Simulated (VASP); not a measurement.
# HfSn2Se6 (P1) in VASP: single point with PBE

Aim: the single point of HfSn2Se6 with PBE.

All numbers are computed with VASP 6.6.1; they aren't measurements. Logs are shortened: lines on timing, memory, paths and dates and some standing lists are left out, and cuts for length are marked.

## Step 1: The cell of the first run

The typed cell holds 9 atoms: a = 6.693 Å, b = 6.693 Å, c = 7.285 Å, α = 90.34°, β = 89.77°, γ = 120.00°.

## Step 2: Single point, PBE

Contents of INCAR:

```
ALGO     = Normal         # electronic algorithm
EDIFF    = 1E-7           # SCF threshold, eV
ENCUT    = 520            # plane-wave cutoff, eV
GGA      = PE             # functional
ISIF     = 2              # what is computed and relaxed
ISMEAR   = 0              # smearing method
LASPH    = T              # aspherical terms in the spheres
LCHARG   = T              # write CHGCAR
LELF     = T              # ELF
LREAL    = F              # projectors in reciprocal space
LVHAR    = T            
LWAVE    = F              # write WAVECAR
NBANDS   = 47             # bands
NELM     = 80             # most SCF steps
PREC     = Accurate       # precision mode
SIGMA    = 0.1            # smearing width, eV
```

Contents of KPOINTS:

```
k-points
0
Gamma
  3 3 2
```

Contents of POSCAR:

```
HfSn2Se6
1.0
    6.6925495598     -0.0002493096      0.0146146501
   -3.3464919204      5.7963172375     -0.0208462072
    0.0136716168     -0.0151677061      7.2853971361
Hf Sn Se
1 2 6
Direct
    0.0002849182     -0.0015509220     -0.0125131914
    0.6666463898      0.3336792351      0.0055690557
    0.3333554938      0.6669600659      0.0058114544
    0.3351017581      0.3336705323      0.7830931798
    1.0004919062      0.6642130012      0.7818926699
    0.6654849056     -0.0011967628      0.7833134803
    0.9994404573      0.3285653408      0.2169662584
    0.6726054978      0.6743145201      0.2178797277
    0.3265886732      0.0013449896      0.2179873650
```

Potentials or basis: VASP PAW PBE potentials, release 64 (Hf_pv, Sn_d, Se).

Launch:

```sh
$ cat potpaw_PBE.64/Hf_pv/POTCAR potpaw_PBE.64/Sn_d/POTCAR potpaw_PBE.64/Se/POTCAR > POTCAR
$ mpirun -np 1 vasp_std > vasp.out
```

OUTCAR:

```text
EDIFF = 1E-7
   ENCUT = 520
   GGA = PE
   ISIF = 2
   ISMEAR = 0
   LASPH = T
   LREAL = F
   NELM = 80
   PREC = Accurate

 ion  position               nearest neighbor table
   1  0.000  0.998  0.987-   5 2.69   4 2.69   6 2.70   9 2.75   8 2.75   7 2.77
   2  0.667  0.334  0.006-   7 2.73   8 2.73   9 2.73   4 2.75   6 2.75   5 2.76
   3  0.333  0.667  0.006-   7 2.73   8 2.73   9 2.73   6 2.75   4 2.76   5 2.76
   4  0.335  0.334  0.783-   1 2.69   2 2.75   3 2.76
   5  0.000  0.664  0.782-   1 2.69   2 2.76   3 2.76
   6  0.665  0.999  0.783-   1 2.70   3 2.75   2 2.75
   7  0.999  0.329  0.217-   2 2.73   3 2.73   1 2.77
   8  0.673  0.674  0.218-   2 2.73   3 2.73   1 2.75
   9  0.327  0.001  0.218-   3 2.73   2 2.73   1 2.75

  LATTYP: Found a triclinic cell.
 ALAT       =     6.6925737936
 B/A-ratio  =     1.7320094707
 C/A-ratio  =     2.2715780797
 COS(alpha) =     0.0006277835
 COS(beta)  =     0.4394239012
 COS(gamma) =     0.8660054490

  Lattice vectors:

 A1 = (  -3.3460576394,  -5.7960679279,   0.0062315571)
 A2 = ( -10.0386071992,  -5.7958186183,  -0.0083830930)
 A3 = (   6.6793122240, -11.5774667689,  -7.2437047217)

Analysis of symmetry for initial positions (statically):
=====================================================================
 Subroutine PRICEL returns:
 Original cell was already a primitive cell.

 Routine SETGRP: Setting up the symmetry group for a
 triclinic supercell.

 Subroutine GETGRP returns: Found  1 space group operations
 (whereof  1 operations were pure point group operations)
 out of a pool of  2 trial point group operations.

The static configuration has the point symmetry C_1 .

Analysis of symmetry for dynamics (positions and initial velocities):
=====================================================================
 Subroutine PRICEL returns:
 Original cell was already a primitive cell.

 Routine SETGRP: Setting up the symmetry group for a
 triclinic supercell.

 Subroutine GETGRP returns: Found  1 space group operations
 (whereof  1 operations were pure point group operations)
 out of a pool of  2 trial point group operations.

The dynamic configuration has the point symmetry C_1 .

 Subroutine INISYM returns: Found  1 space group operations
 (whereof  1 operations are pure point group operations),
 and found     1 'primitive' translations

----------------------------------------------------------------------------------------

                                     Primitive cell

  volume of cell :     282.6075

  direct lattice vectors                    reciprocal lattice vectors
     6.692549560 -0.000249310  0.014614650     0.149423321  0.086268887 -0.000100799
    -3.346491920  5.796317238 -0.020846207     0.000005643  0.172527888  0.000359181
     0.013671617 -0.015167706  7.285397136    -0.000299730  0.000320609  0.137262107

  length of vectors
     6.692565522  6.693036400  7.285425753     0.172538865  0.172528262  0.137262809

  position of ions in fractional coordinates (direct lattice)
     0.000284918  0.998449078  0.987486809
     0.666646390  0.333679235  0.005569056
     0.333355494  0.666960066  0.005811454
     0.335101758  0.333670532  0.783093180
     0.000491906  0.664213001  0.781892670
     0.665484906  0.998803237  0.783313480
     0.999440457  0.328565341  0.216966258
     0.672605498  0.674314520  0.217879728
     0.326588673  0.001344990  0.217987365

  ion indices of the primitive-cell ions
   primitive index   ion index
                 1           1
                 2           2
                 3           3
                 4           4
                 5           5
                 6           6
                 7           7
                 8           8
                 9           9

----------------------------------------------------------------------------------------

 KPOINTS: k-points

Automatic generation of k-mesh.
 Grid dimensions read from file:
 generate k-points for:    3    3    2

 Generating k-lattice:

  Cartesian coordinates                     Fractional coordinates (reciprocal lattice)
     0.049807774  0.028756296 -0.000033600     0.333333333  0.000000000 -0.000000000
     0.000001881  0.057509296  0.000119727    -0.000000000  0.333333333  0.000000000
    -0.000149865  0.000160304  0.068631053     0.000000000  0.000000000  0.500000000

  Length of vectors
     0.057512955  0.057509421  0.068631404

  Shift w.r.t. Gamma in fractional coordinates (k-lattice)
     0.000000000  0.000000000  0.000000000

 Subroutine IBZKPT returns following result:
 ===========================================

 Found     10 irreducible k-points:

 Following reciprocal coordinates:
            Coordinates               Weight
  0.000000  0.000000  0.000000      1.000000
  0.333333 -0.000000  0.000000      2.000000
  0.000000  0.333333 -0.000000      2.000000
  0.333333  0.333333 -0.000000      2.000000
 -0.333333  0.333333  0.000000      2.000000
  0.000000 -0.000000  0.500000      1.000000
  0.333333 -0.000000  0.500000      2.000000
  0.000000  0.333333  0.500000      2.000000
  0.333333  0.333333  0.500000      2.000000
 -0.333333  0.333333  0.500000      2.000000
   k-points           NKPTS =     10   k-points in BZ     NKDIM =     10   number of bands    NBANDS=     47
   number of dos      NEDOS =    301   number of ions     NIONS =      9
   total plane-waves  NPLWV = 135000
   dimension x,y,z NGX =    50 NGY =   50 NGZ =   54
   dimension x,y,z NGXF=   100 NGYF=  100 NGZF=  108
   ions per type =               1   2   6
   NGX,Y,Z   is equivalent  to a cutoff of  12.42, 12.42, 12.32 a.u.
   NGXF,Y,Z  is equivalent  to a cutoff of  24.84, 24.84, 24.64 a.u.
 SYSTEM =  unknown system
   PREC   = accura    normal or accurate (medium, high low for compatibility)
   ISTART =      0    job   : 0-new  1-cont  2-samecut
   ICHARG =      2    charge: 1-file 2-atom 10-const
   ISPIN  =      1    spin polarized calculation?
   LNONCOLLINEAR =      F non collinear calculations
   LSORBIT =      F    spin-orbit coupling
   LASPH  =      T    aspherical Exc in radial PAW
   ENCUT  =  520.0 eV  38.22 Ry    6.18 a.u.  12.44 12.44 13.55*2*pi/ulx,y,z
   NELM   =     80;   NELMIN=  2; NELMDL= -5     # of ELM steps
   EDIFF  = 0.1E-06   stopping-criterion for ELM
   LREAL  =      F    real-space projection
   EDIFFG = 0.1E-05   stopping-criterion for IOM
   NSW    =      0    number of steps for IOM
   IBRION =     -1    ionic relax: 0-MD 1-quasi-New 2-CG
   NFREE  =      0    steps in history (QN), initial steepest desc. (CG)
   ISIF   =      2    stress and relaxation
   ISYM   =      2    0-nonsym 1-usesym 2-fastsym
   POTIM  = 0.5000    time-step for ionic-motion
   TEBEG  =    0.0;   TEEND  =   0.0 temperature during run
   PSTRESS=    0.0 pullay stress
   NELECT =      74.0000    total number of electrons
   NUPDOWN=      -1.0000    fix difference up-down
   EMIN   =  10.00;   EMAX   =-10.00  energy-range for DOS
   EFERMI =   0.00;   METHOD = LEGACY
   ISMEAR =     0;   SIGMA  =   0.10  broadening in eV -4-tet -1-fermi 0-gaus
   EFERMI_NEDOS =   21; number of points for ismear=-14 and -15
   IALGO  =     38    algorithm
   IMIX   =      4    mixing-type and parameters
     AMIX     =   0.40;   BMIX     =  1.00
     AMIX_MAG =   1.60;   BMIX_MAG =  1.00
  volume/ion in A,a.u.               =      31.40       211.90
  Fermi-wavevector in a.u.,A,eV,Ry     =   1.047348  1.979200 14.924733  1.096937
  Thomas-Fermi vector in A             =   2.182224
   LORBIT       =      0    0 simple, 1 ext, 2 COOP (PROOUT), +10 PAW based schemes
   GGA     = PE    functional components
   LHFCALC =     F    Hartree Fock is set to
   AEXX    =    0.0000 exact exchange contribution
   IVDW    =     0    specifies the selected vdW correction
   LEPSILON=     F    determine dielectric tensor
   LRPA    =     F    only Hartree local field effects (RPA)
 non-spin polarized calculation
 Gauss-broadening in eV      SIGMA  =   0.10
  energy-cutoff  :      520.00
  volume of cell :      282.61
 maximum number of plane-waves:      7677
 NGX is ok and might be reduce to    50
   NGX = 25   NGY = 25   NGZ = 27

 number of electron      73.9999999 magnetization

 Free energy of the ion-electron system (eV)
  ---------------------------------------------------
  ext. energy  EPLUGINS =         0.00000000
  ---------------------------------------------------
  free energy    TOTEN  =       -44.13151578 eV

  energy without entropy =      -44.13151522  energy(sigma->0) =      -44.13151550

 E-fermi :   2.0811     XC(G=0):  -8.3423

 val. band max:        1.7647411484   @ k =   0.0000   0.0000   0.0000
 cond. band min:       2.3867864541   @ k =   0.0000   0.0000   0.0000
 fundamental gap:      0.6220453058
 Fermi energy:         2.0811243166

 k-point     1 :       0.0000    0.0000    0.0000
  band No.  band energies     occupation
      1     -29.2593      2.00000
      2     -29.2589      2.00000
      3     -29.2231      2.00000
      4     -19.4152      2.00000
      5     -19.4151      2.00000
      6     -19.4050      2.00000
[... 39 lines left out ...]
     46       6.8049      0.00000
     47       6.8081      0.00000

 k-point     2 :       0.3333   -0.0000    0.0000
  band No.  band energies     occupation
      1     -29.2593      2.00000
      2     -29.2589      2.00000
      3     -29.2231      2.00000
      4     -19.4254      2.00000
      5     -19.4219      2.00000
      6     -19.3977      2.00000
[... 39 lines left out ...]
     46       6.8509      0.00000
     47       7.0429      0.00000

 k-point     3 :       0.0000    0.3333   -0.0000
  band No.  band energies     occupation
      1     -29.2593      2.00000
      2     -29.2589      2.00000
      3     -29.2231      2.00000
      4     -19.4253      2.00000
      5     -19.4220      2.00000
      6     -19.3976      2.00000
[... 339 lines left out ...]
     46       6.7135      0.00000
     47       6.7143      0.00000

 k-point    10 :      -0.3333    0.3333    0.5000
  band No.  band energies     occupation
      1     -29.2593      2.00000
      2     -29.2590      2.00000
      3     -29.2231      2.00000
      4     -19.4253      2.00000
      5     -19.4220      2.00000
      6     -19.3976      2.00000
[... 39 lines left out ...]
     46       6.6549      0.00000
     47       7.1765      0.00000

------------------------ aborting loop because EDIFF is reached ----------------------------------------

  FORCE on cell =-STRESS in cart. coord.  units (eV):
  Direction    XX          YY          ZZ          XY          YZ          ZX
  --------------------------------------------------------------------------------------
  -------------------------------------------------------------------------------------
  Total       -0.2524843     -0.2554794     -0.1667388      0.0004583     -0.0057001      0.0134625
  in kB       -1.4314008     -1.4483805     -0.9452865      0.0025985     -0.0323153      0.0763226
  external PRESSURE =      -1.2750226 kB  Pullay stress =       0.0000000 kB

 VOLUME and BASIS-vectors are now :
 -----------------------------------------------------------------------------
  energy-cutoff  :      520.00
  volume of cell :      282.61
      direct lattice vectors                 reciprocal lattice vectors
     6.692549560 -0.000249310  0.014614650     0.149423321  0.086268887 -0.000100799
    -3.346491920  5.796317238 -0.020846207     0.000005643  0.172527888  0.000359181
     0.013671617 -0.015167706  7.285397136    -0.000299730  0.000320609  0.137262107

 POSITION                                       TOTAL-FORCE (eV/Angst)
 -----------------------------------------------------------------------------------
     -3.32589      5.77235      7.17342        -0.001917      0.001704     -0.004154
      3.34499      1.93386      0.04336        -0.000127     -0.002619      0.012446
     -0.00090      3.86574      0.03331        -0.002158     -0.001920      0.010373
      1.13677      1.92210      5.70309        -0.024109     -0.035727      0.012907
     -2.20880      3.83813      5.68256        -0.024302      0.037543      0.018216
      1.12201      5.77733      5.69565         0.045189      0.002473      0.011335
      5.59223      1.90093      1.58844         0.022570     -0.031619     -0.020614
      2.24784      3.90507      1.58311         0.020282      0.029183     -0.020630
      2.18419      0.00441      1.59287        -0.035428      0.000981     -0.019878
 -----------------------------------------------------------------------------------
    total drift:                                0.000133     -0.000173      0.001549

  FREE ENERGIE OF THE ION-ELECTRON SYSTEM (eV)
  ---------------------------------------------------
  free  energy   TOTEN  =       -44.1315157833 eV

  energy  without entropy=      -44.1315152201  energy(sigma->0) =      -44.13151550
```

Run time: 2.2 min. Hardware: 1 thread of Intel Xeon Platinum 8488C (Sapphire Rapids), shared host; peak memory 0.42 GiB.

What came out:

```
Free energy            : -44.1315 eV
Pressure               : -0.1 GPa
Largest force          : 0.048 eV/Å
Band gap on the k mesh : 0.62 eV
```

Forces in eV/Å, atoms in the order of the input:
```
Hf  -0.002  0.002 -0.004
Sn   0.000 -0.003  0.012
Sn  -0.002 -0.002  0.010
Se  -0.024 -0.036  0.013
Se  -0.024  0.038  0.018
Se   0.045  0.002  0.011
Se   0.023 -0.032 -0.021
Se   0.020  0.029 -0.021
Se  -0.035  0.001 -0.020
```

Caveat: the k points lie up to 0.43 Å⁻¹ apart; semilocal functionals underestimate gaps, and a narrow one can read as zero; spin-orbit coupling is left out, which moves the levels of the heavy elements.
